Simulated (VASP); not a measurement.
Calculation: LDA (Ceperley-Alder, Perdew-Zunger), VASP's LDA PAW potentials (set 64) (plane waves; VASP).

VASP ran on this input.

**INCAR**
```
! general
SYSTEM  = Li3BrO
PREC    = Accurate
ENCUT   = 520
LREAL   = F
LASPH   = T
ICHARG  = 11

! electronic loop
EDIFF   = 1E-7
NELM    = 100
ALGO    = Normal
LMAXMIX = 4

! smearing
ISMEAR  = 0
SIGMA   = 0.05

! output
LWAVE   = F
LCHARG  = F
LORBIT  = 11
```

### POSCAR
```
Li3BrO
1
    3.8699744464     0.0000000000    -0.0000000000
   -0.0000000000     3.8699744464     0.0000000000
   -0.0000000000     0.0000000000     3.8699744464
Li Br O
3 1 1
Direct
  0.5000000000   0.0000000000   0.0000000000
  0.0000000000   0.5000000000   0.0000000000
  0.0000000000   0.0000000000   0.5000000000
  0.5000000000   0.5000000000   0.5000000000
  0.0000000000   0.0000000000   0.0000000000
```

KPOINTS:
```
k-points along high-symmetry lines
15
Line-mode
Reciprocal
  0.000000   0.000000   0.000000 ! GAMMA
  0.000000   0.500000   0.000000 ! X

  0.000000   0.500000   0.000000 ! X
  0.500000   0.500000   0.000000 ! M

  0.500000   0.500000   0.000000 ! M
  0.000000   0.000000   0.000000 ! GAMMA

  0.000000   0.000000   0.000000 ! GAMMA
  0.500000   0.500000   0.500000 ! R

  0.500000   0.500000   0.500000 ! R
  0.000000   0.500000   0.000000 ! X

  0.500000   0.500000   0.500000 ! R
  0.500000   0.500000   0.000000 ! M
```

POTCAR, in this order: Li_sv Br O (LDA.64 set). Program: vasp_std. Read from the step before: CHGCAR.

Output of the run:

**OSZICAR**
```
       N       E                     dE             d eps       ncg     rms          rms(c)
DAV:   1     0.119448197976E+03    0.11945E+03   -0.10446E+04  2700   0.152E+03
DAV:   2    -0.850318965704E+01   -0.12795E+03   -0.12503E+03  3470   0.312E+02
DAV:   3    -0.227164056771E+02   -0.14213E+02   -0.14073E+02  5267   0.761E+01
DAV:   4    -0.230693551062E+02   -0.35295E+00   -0.35291E+00  3372   0.159E+01
DAV:   5    -0.230832203769E+02   -0.13865E-01   -0.13865E-01  4326   0.215E+00
DAV:   6    -0.230833845036E+02   -0.16413E-03   -0.16413E-03  3393   0.245E-01
DAV:   7    -0.230833912572E+02   -0.67535E-05   -0.67536E-05  4429   0.329E-02
DAV:   8    -0.230833913514E+02   -0.94189E-07   -0.94202E-07  3289   0.451E-03
   1 F= -.23083391E+02 E0= -.23083391E+02  d E =-.912595E-12
```

OUTCAR:
```
 val. band max:        2.4052253772   @ k =   0.5000   0.5000   0.0000

 cond. band min:       6.6967927834   @ k =   0.5000   0.5000   0.0000



 k-point     1 :       0.0000    0.0000    0.0000
  band No.  band energies     occupation
      1     -40.2139      2.00000
      2     -40.1296      2.00000
      3     -40.1296      2.00000
      4     -12.8616      2.00000
      5     -11.7632      2.00000
      6      -0.7462      2.00000
      7      -0.7462      2.00000
      8      -0.7462      2.00000
      9       1.9707      2.00000
     10       1.9707      2.00000
     11       1.9707      2.00000
     12       7.3032      0.00000
     13       8.5456      0.00000
     14       8.5456      0.00000
     15      14.2376      0.00000

 k-point     2 :       0.0000    0.0357    0.0000
  band No.  band energies     occupation
      1     -40.2137      2.00000
      2     -40.1298      2.00000
      3     -40.1296      2.00000
      4     -12.8582      2.00000
      5     -11.7670      2.00000
      6      -0.7525      2.00000
      7      -0.7387      2.00000
      8      -0.7387      2.00000
      9       1.9523      2.00000
     10       1.9635      2.00000
     11       1.9635      2.00000
     12       7.3300      0.00000
     13       8.5370      0.00000
     14       8.5846      0.00000
     15      13.7861      0.00000

 k-point     3 :       0.0000    0.0714    0.0000
  band No.  band energies     occupation
      1     -40.2129      2.00000
      2     -40.1305      2.00000
      3     -40.1296      2.00000
      4     -12.8483      2.00000
      5     -11.7781      2.00000
      6      -0.7714      2.00000
      7      -0.7161      2.00000
      8      -0.7161      2.00000
      9       1.9003      2.00000
     10       1.9417      2.00000
     11       1.9417      2.00000
     12       7.4060      0.00000
     13       8.5119      0.00000
     14       8.7039      0.00000
     15      13.3118      0.00000

...
```

The density is held fixed in this step, so its total energy and stress have no physical meaning.

The structure comes from a computed database's Li3BrO entry (Pm-3m); how it stands against other phases isn't given here. It was relaxed first, which changed the volume by -6 %.
